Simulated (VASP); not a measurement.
# TlBi (P6_3mc) in VASP: a series of runs

Aim: see how the results for TlBi move with the level of theory and the settings. Levels: PBE, r2SCAN. Tasks: single point.

Program: VASP 6.6.1. These are calculated values, not measurements. Logs are shortened: lines on timing, memory, paths and dates and some standing lists are left out, and cuts for length are marked.

## 1. The cell of the first run

Symmetry: P6_3mc, No. 186, hexagonal system. Conventional cell: a = 4.894 Å, b = 4.894 Å, c = 7.953 Å, α = 90.00°, β = 90.00°, γ = 120.00°. Within 3.9 Å of Tl (site symmetry 3m) lie 4 Bi at 2.99 to 3.01 Å. Within 3.9 Å of Bi (site symmetry 3m) lie 4 Tl at 2.99 to 3.01 Å.

## 2. Single point, PBE

The input, INCAR:

```
SYSTEM = TlBi
PREC = Accurate ; ENCUT = 520
EDIFF = 1E-6 ; ISMEAR = -1
SIGMA = 0.02 ; LREAL = .FALSE.
LASPH = .TRUE. ; NELM = 100
ALGO = Normal ; ISIF = 2
LWAVE = .FALSE. ; LCHARG = .TRUE.
GGA = PE ; LELF = .TRUE.
LVHAR = .TRUE. ; NBANDS = 36
```

The input, KPOINTS:

```
regular mesh
0
G
  6 6 4
  0 0 0
```

The input, POSCAR:

```
TlBi
1.0
    4.8943821545      0.0000000000      0.0000000000
   -2.4471910773      4.2386592816      0.0000000000
    0.0000000000      0.0000000000      7.9527334333
Tl Bi
2 2
Direct
    0.3333333333      0.6666666667     -0.0015499564
    0.6666666667      0.3333333333      0.4984500436
    0.3333333333      0.6666666667      0.3765499564
    0.6666666667      0.3333333333      0.8765499564
```

Potentials or basis: VASP PAW PBE potentials, release 64 (Tl_d, Bi_d).

Command:

```sh
> cat potpaw_PBE.64/Tl_d/POTCAR potpaw_PBE.64/Bi_d/POTCAR > POTCAR
> mpirun -np 1 vasp_std > vasp.out
```

OUTCAR:

```text
SYSTEM = TlBi
   PREC = Accurate
   ENCUT = 520
   EDIFF = 1E-6
   ISMEAR = -1
   LREAL = .FALSE.
   LASPH = .TRUE.
   NELM = 100
   ISIF = 2
   GGA = PE

 ion  position               nearest neighbor table
   1  0.333  0.667  0.998-   4 2.99   4 2.99   4 2.99   3 3.01
   2  0.667  0.333  0.498-   3 2.99   3 2.99   3 2.99   4 3.01
   3  0.333  0.667  0.377-   2 2.99   2 2.99   2 2.99   1 3.01
   4  0.667  0.333  0.877-   1 2.99   1 2.99   1 2.99   2 3.01

  LATTYP: Found a hexagonal cell.
 ALAT       =     4.8943821545
 C/A-ratio  =     1.6248697348

  Lattice vectors:

 A1 = (   4.8943821545,   0.0000000000,   0.0000000000)
 A2 = (  -2.4471910773,   4.2386592816,   0.0000000000)
 A3 = (   0.0000000000,   0.0000000000,   7.9527334333)

Analysis of symmetry for initial positions (statically):
=====================================================================
 Subroutine PRICEL returns:
 Original cell was already a primitive cell.

 Routine SETGRP: Setting up the symmetry group for a
 hexagonal supercell.

 Subroutine GETGRP returns: Found 12 space group operations
 (whereof  6 operations were pure point group operations)
 out of a pool of 24 trial point group operations.

The static configuration has the point symmetry C_3v.
 The point group associated with its full space group is C_6v.

Analysis of symmetry for dynamics (positions and initial velocities):
=====================================================================
 Subroutine PRICEL returns:
 Original cell was already a primitive cell.

 Routine SETGRP: Setting up the symmetry group for a
 hexagonal supercell.

 Subroutine GETGRP returns: Found 12 space group operations
 (whereof  6 operations were pure point group operations)
 out of a pool of 24 trial point group operations.

The dynamic configuration has the point symmetry C_3v.
 The point group associated with its full space group is C_6v.

 Subroutine INISYM returns: Found 12 space group operations
 (whereof  6 operations are pure point group operations),
 and found     1 'primitive' translations

----------------------------------------------------------------------------------------

                                     Primitive cell

  volume of cell :     164.9844

  direct lattice vectors                    reciprocal lattice vectors
     4.894382154  0.000000000  0.000000000     0.204315881  0.117961829  0.000000000
    -2.447191077  4.238659282  0.000000000     0.000000000  0.235923657  0.000000000
     0.000000000  0.000000000  7.952733433     0.000000000  0.000000000  0.125742930

  length of vectors
     4.894382154  4.894382155  7.952733433     0.235923657  0.235923657  0.125742930

  position of ions in fractional coordinates (direct lattice)
     0.333333333  0.666666667  0.998450044
     0.666666667  0.333333333  0.498450044
     0.333333333  0.666666667  0.376549956
     0.666666667  0.333333333  0.876549956

  ion indices of the primitive-cell ions
   primitive index   ion index
                 1           1
                 2           2
                 3           3
                 4           4

----------------------------------------------------------------------------------------

 KPOINTS: regular mesh

Automatic generation of k-mesh.
 Grid dimensions read from file:
 generate k-points for:    6    6    4

 Generating k-lattice:

  Cartesian coordinates                     Fractional coordinates (reciprocal lattice)
     0.034052647  0.019660305  0.000000000     0.166666667  0.000000000  0.000000000
     0.000000000  0.039320610  0.000000000     0.000000000  0.166666667  0.000000000
     0.000000000  0.000000000  0.031435732     0.000000000  0.000000000  0.250000000

  Length of vectors
     0.039320610  0.039320610  0.031435732

  Shift w.r.t. Gamma in fractional coordinates (k-lattice)
     0.000000000  0.000000000  0.000000000

 Subroutine IBZKPT returns following result:
 ===========================================

 Found     21 irreducible k-points:

 Following reciprocal coordinates:
            Coordinates               Weight
  0.000000  0.000000  0.000000      1.000000
  0.166667 -0.000000  0.000000      6.000000
  0.333333 -0.000000  0.000000      6.000000
  0.500000  0.000000  0.000000      3.000000
  0.166667  0.166667  0.000000      6.000000
  0.333333  0.166667  0.000000     12.000000
[... 13 lines left out ...]
  0.333333  0.166667  0.500000     12.000000
  0.333333  0.333333  0.500000      2.000000
   k-points           NKPTS =     21   k-points in BZ     NKDIM =     21   number of bands    NBANDS=     36
   number of dos      NEDOS =    301   number of ions     NIONS =      4
   total plane-waves  NPLWV =  77760
   dimension x,y,z NGX =    36 NGY =   36 NGZ =   60
   dimension x,y,z NGXF=    72 NGYF=   72 NGZF=  120
   ions per type =               2   2
   NGX,Y,Z   is equivalent  to a cutoff of  12.23, 12.23, 12.54 a.u.
   NGXF,Y,Z  is equivalent  to a cutoff of  24.46, 24.46, 25.09 a.u.
 SYSTEM =  TlBi
   PREC   = accura    normal or accurate (medium, high low for compatibility)
   ISTART =      0    job   : 0-new  1-cont  2-samecut
   ICHARG =      2    charge: 1-file 2-atom 10-const
   ISPIN  =      1    spin polarized calculation?
   LNONCOLLINEAR =      F non collinear calculations
   LSORBIT =      F    spin-orbit coupling
   LASPH  =      T    aspherical Exc in radial PAW
   ENCUT  =  520.0 eV  38.22 Ry    6.18 a.u.   9.10  9.10 14.79*2*pi/ulx,y,z
   NELM   =    100;   NELMIN=  2; NELMDL= -5     # of ELM steps
   EDIFF  = 0.1E-05   stopping-criterion for ELM
   LREAL  =      F    real-space projection
   EDIFFG = 0.1E-04   stopping-criterion for IOM
   NSW    =      0    number of steps for IOM
   IBRION =     -1    ionic relax: 0-MD 1-quasi-New 2-CG
   NFREE  =      0    steps in history (QN), initial steepest desc. (CG)
   ISIF   =      2    stress and relaxation
   ISYM   =      2    0-nonsym 1-usesym 2-fastsym
   POTIM  = 0.5000    time-step for ionic-motion
   TEBEG  =    0.0;   TEEND  =   0.0 temperature during run
   PSTRESS=    0.0 pullay stress
   NELECT =      56.0000    total number of electrons
   NUPDOWN=      -1.0000    fix difference up-down
   EMIN   =  10.00;   EMAX   =-10.00  energy-range for DOS
   EFERMI =   0.00;   METHOD = LEGACY
   ISMEAR =    -1;   SIGMA  =   0.02  broadening in eV -4-tet -1-fermi 0-gaus
   EFERMI_NEDOS =   21; number of points for ismear=-14 and -15
   IALGO  =     38    algorithm
   IMIX   =      4    mixing-type and parameters
     AMIX     =   0.40;   BMIX     =  1.00
     AMIX_MAG =   1.60;   BMIX_MAG =  1.00
  volume/ion in A,a.u.               =      41.25       278.34
  Fermi-wavevector in a.u.,A,eV,Ry     =   1.141975  2.158020 17.743449  1.304107
  Thomas-Fermi vector in A             =   2.278674
   LORBIT       =      0    0 simple, 1 ext, 2 COOP (PROOUT), +10 PAW based schemes
   GGA     = PE    functional components
[... 5 lines left out ...]
 non-spin polarized calculation
  energy-cutoff  :      520.00
  volume of cell :      164.98
 maximum number of plane-waves:      4506
   NGX = 19   NGY = 19   NGZ = 29

 number of electron      56.0000007 magnetization

 Free energy of the ion-electron system (eV)
  ---------------------------------------------------
  ext. energy  EPLUGINS =         0.00000000
  ---------------------------------------------------
  free energy    TOTEN  =       -11.32250823 eV

  energy without entropy =      -11.32171041  energy(sigma->0) =      -11.32210932

 E-fermi :   3.9707     XC(G=0):  -8.3053

 val. band max:        3.8882759911   @ k =   0.1667  -0.0000   0.0000
 cond. band min:       3.9900763175   @ k =   0.0000   0.0000   0.2500
 fundamental gap:      0.1018003264
 Fermi energy:         3.9706574288

 k-point     1 :       0.0000    0.0000    0.0000
  band No.  band energies     occupation
      1     -18.5480      2.00000
      2     -18.5480      2.00000
      3     -18.5477      2.00000
      4     -18.5477      2.00000
      5     -18.5451      2.00000
      6     -18.5438      2.00000
[... 28 lines left out ...]
     35       8.3114      0.00000
     36       8.5217      0.00000

 k-point     2 :       0.1667   -0.0000    0.0000
  band No.  band energies     occupation
      1     -18.5488      2.00000
      2     -18.5484      2.00000
      3     -18.5475      2.00000
      4     -18.5473      2.00000
      5     -18.5444      2.00000
      6     -18.5435      2.00000
[... 28 lines left out ...]
     35       9.0191      0.00000
     36       9.6115      0.00000

 k-point     3 :       0.3333   -0.0000    0.0000
  band No.  band energies     occupation
      1     -18.5503      2.00000
      2     -18.5495      2.00000
      3     -18.5465      2.00000
      4     -18.5464      2.00000
      5     -18.5431      2.00000
      6     -18.5426      2.00000
[... 28 lines left out ...]
     35       9.4966      0.00000
     36       9.9621      0.00000

 k-point     4 :       0.5000    0.0000    0.0000
  band No.  band energies     occupation
      1     -18.5510      2.00000
      2     -18.5501      2.00000
      3     -18.5460      2.00000
      4     -18.5460      2.00000
      5     -18.5425      2.00000
      6     -18.5422      2.00000
[... 28 lines left out ...]
     35      10.2449      0.00000
     36      10.6183      0.00000

 k-point     5 :       0.1667    0.1667    0.0000
  band No.  band energies     occupation
      1     -18.5493      2.00000
      2     -18.5490      2.00000
      3     -18.5471      2.00000
      4     -18.5471      2.00000
      5     -18.5433      2.00000
      6     -18.5429      2.00000
[... 538 lines left out ...]
 k-point    19 :       0.1667    0.1667    0.5000
  band No.  band energies     occupation
      1     -18.5493      2.00000
      2     -18.5493      2.00000
      3     -18.5471      2.00000
      4     -18.5471      2.00000
      5     -18.5429      2.00000
      6     -18.5429      2.00000
[... 28 lines left out ...]
     35       8.9865      0.00000
     36       8.9865      0.00000

 k-point    20 :       0.3333    0.1667    0.5000
  band No.  band energies     occupation
      1     -18.5499      2.00000
      2     -18.5499      2.00000
      3     -18.5467      2.00000
      4     -18.5467      2.00000
      5     -18.5422      2.00000
      6     -18.5422      2.00000
[... 28 lines left out ...]
     35       9.4120      0.00000
     36       9.4120      0.00000

 k-point    21 :       0.3333    0.3333    0.5000
  band No.  band energies     occupation
      1     -18.5490      2.00000
      2     -18.5490      2.00000
      3     -18.5477      2.00000
      4     -18.5477      2.00000
      5     -18.5420      2.00000
      6     -18.5420      2.00000
[... 28 lines left out ...]
     35       9.1284      0.00000
     36       9.1284      0.00000

------------------------ aborting loop because EDIFF is reached ----------------------------------------

  FORCE on cell =-STRESS in cart. coord.  units (eV):
  Direction    XX          YY          ZZ          XY          YZ          ZX
  --------------------------------------------------------------------------------------
  -------------------------------------------------------------------------------------
  Total        1.2526878      1.2526878      1.2072449     -0.0000000     -0.0000000      0.0000000
  in kB       12.1649583     12.1649583     11.7236579     -0.0000000     -0.0000000      0.0000000
  external PRESSURE =      12.0178582 kB  Pullay stress =       0.0000000 kB

 VOLUME and BASIS-vectors are now :
 -----------------------------------------------------------------------------
  energy-cutoff  :      520.00
  volume of cell :      164.98
      direct lattice vectors                 reciprocal lattice vectors
     4.894382154  0.000000000  0.000000000     0.204315881  0.117961829  0.000000000
    -2.447191077  4.238659282  0.000000000     0.000000000  0.235923657  0.000000000
     0.000000000  0.000000000  7.952733433     0.000000000  0.000000000  0.125742930

 POSITION                                       TOTAL-FORCE (eV/Angst)
 -----------------------------------------------------------------------------------
     -0.00000      2.82577      7.94041        -0.000000      0.000000     -0.002590
      2.44719      1.41289      3.96404         0.000000      0.000000     -0.002590
     -0.00000      2.82577      2.99460        -0.000000      0.000000      0.002590
      2.44719      1.41289      6.97097         0.000000     -0.000000      0.002590
 -----------------------------------------------------------------------------------
    total drift:                               -0.000000      0.000001      0.000421

  FREE ENERGIE OF THE ION-ELECTRON SYSTEM (eV)
  ---------------------------------------------------
  free  energy   TOTEN  =       -11.3225082337 eV

  energy  without entropy=      -11.3217104149  energy(sigma->0) =      -11.32210932
```

It took 51 s on 1 thread of Intel Xeon Platinum 8488C (Sapphire Rapids), shared host; peak memory 0.32 GiB.

What came out:

| Quantity | Value |
| --- | --- |
| Free energy | -11.3225 eV |
| Pressure | 1.2 GPa |
| Band gap on the k mesh | zero (bands 28 and 29 overlap by 0.39 eV) |

Forces in eV/Å, atoms in the order of the input:
```
Tl   0.000  0.000 -0.003
Tl   0.000  0.000 -0.003
Bi   0.000  0.000  0.003
Bi   0.000  0.000  0.003
```

Levels at points of the mesh, in eV from the Fermi level:
```tsv
k point	band 24	band 25	band 26	band 27	band 28	band 29	band 30	band 31	band 32	band 33
(0.00, 0.00, 0.00)	-3.34	-0.85	-0.79	-0.79	0.20	0.21	0.21	2.91	2.91	3.19
(0.50, 0.00, 0.00)	-5.92	-2.77	-1.89	-1.44	-0.77	0.68	0.81	3.44	3.99	4.06
(0.00, 0.00, 0.50)	-4.80	-0.36	-0.36	-0.36	-0.36	-0.19	-0.19	3.58	3.58	3.58
(0.50, 0.00, 0.50)	-6.35	-1.53	-1.53	-1.41	-1.41	0.40	0.40	2.53	2.53	5.49
```

Caveat: spin-orbit coupling is left out, which moves the levels of the heavy elements.

## 3. Single point, r2SCAN

POSCAR is that of step 2.

The input, INCAR.step1:

```
SYSTEM = TlBi
PREC     = Accurate       ! precision mode
ENCUT    = 520            ! plane-wave cutoff, eV
ISMEAR   = -1             ! smearing method
SIGMA    = 0.02           ! smearing width, eV
LREAL    = .FALSE.        ! projectors in reciprocal space
LASPH    = .TRUE.         ! aspherical terms in the spheres
NELM     = 100            ! most SCF steps
NBANDS   = 36             ! bands
GGA      = PE             ! functional
ALGO     = Normal         ! electronic algorithm
EDIFF    = 1E-4           ! SCF threshold, eV
LWAVE    = .TRUE.         ! write WAVECAR
LCHARG   = .FALSE.        ! write CHGCAR
```

The input, INCAR.step2:

```
SYSTEM = TlBi
PREC     = Accurate       ! precision mode
ENCUT    = 520            ! plane-wave cutoff, eV
EDIFF    = 1E-6           ! SCF threshold, eV
ISMEAR   = -1             ! smearing method
SIGMA    = 0.02           ! smearing width, eV
LREAL    = .FALSE.        ! projectors in reciprocal space
LASPH    = .TRUE.         ! aspherical terms in the spheres
NELM     = 100            ! most SCF steps
ALGO     = Normal         ! electronic algorithm
ISIF     = 2              ! what is computed and relaxed
LWAVE    = .FALSE.        ! write WAVECAR
LCHARG   = .TRUE.         ! write CHGCAR
METAGGA  = R2SCAN         ! meta-GGA
LMIXTAU  = .TRUE.       
LELF     = .TRUE.         ! ELF
LVHAR    = .TRUE.       
NBANDS   = 36             ! bands
ISTART   = 1
```

The input, KPOINTS:

```
Automatic mesh
0
G
  6 6 4
  0 0 0
```

Potentials or basis: VASP PAW PBE potentials, release 64 (Tl_d, Bi_d).

Command:

```sh
> cat potpaw_PBE.64/Tl_d/POTCAR potpaw_PBE.64/Bi_d/POTCAR > POTCAR
> cp INCAR.step1 INCAR
> mpirun -np 1 vasp_std > vasp.out
> cp INCAR.step2 INCAR
> mpirun -np 1 vasp_std > vasp.out
```

Wall time 2.6 min (1 thread of Intel Xeon Platinum 8488C (Sapphire Rapids), shared host); peak memory 0.34 GiB.

Results (log left out):

```yaml
Free_energy: -222.5855 eV
Pressure: 0.0 GPa
Band_gap_on_the_k_mesh: zero (bands 28 and 29 overlap by 0.28 eV)
```

Levels at points of the mesh, in eV from the Fermi level:
```csv
k point,band 26,band 27,band 28,band 29,band 30,band 31
"(0.00, 0.00, 0.00)",-0.82,-0.73,0.20,0.21,0.21,3.15
"(0.50, 0.00, 0.00)",-1.96,-1.47,-0.80,0.84,0.96,3.66
"(0.00, 0.00, 0.50)",-0.38,-0.38,-0.38,-0.08,-0.08,3.85
"(0.50, 0.00, 0.50)",-1.57,-1.46,-1.46,0.53,0.53,2.78
```

Caveat: the PAW data sets were made with another functional, which shifts forces and pressure a little; spin-orbit coupling is left out, which moves the levels of the heavy elements.

The gap in the log of VASP goes by the Fermi energy; the results here count the filled bands.